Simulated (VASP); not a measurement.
A cell of CuAu (L1_0) near equilibrium:

```
AuCu
1.0
    2.83792     0.00000     0.00000
    0.00000     2.83792     0.00000
    0.00000     0.00000     3.72073
Cu Au
1 1
Direct
  0.00000   0.00000   0.00000
  0.50000   0.50000   0.50000
```

Method: PBE GGA, VASP's PBE PAW potentials (set 64) (plane waves; VASP).

```tsv
run	ΔE (meV/atom)	σxx	σyy	σzz	largest shear component, with its sign (GPa)	largest force (eV/Å)
as it is	0.0	0.94	0.94	-1.18	0.00	0.000
after one change	1.0	0.92	0.92	-1.21	0.00	0.151
```
Stress is in GPa, positive when the cell is compressed.

Question: What was changed between the two runs?
(A) atom 2 (Au) moved by -0.200 Å along x
(B) atom 1 (Cu) moved by -0.025 Å along z
(C) uniaxial strain of -1.0 % along y
(D) atom 1 (Cu) moved by -0.150 Å along z

Answer: B, atom 1 (Cu) moved by -0.025 Å along z

The compound is CuAu in the L1_0 structure.
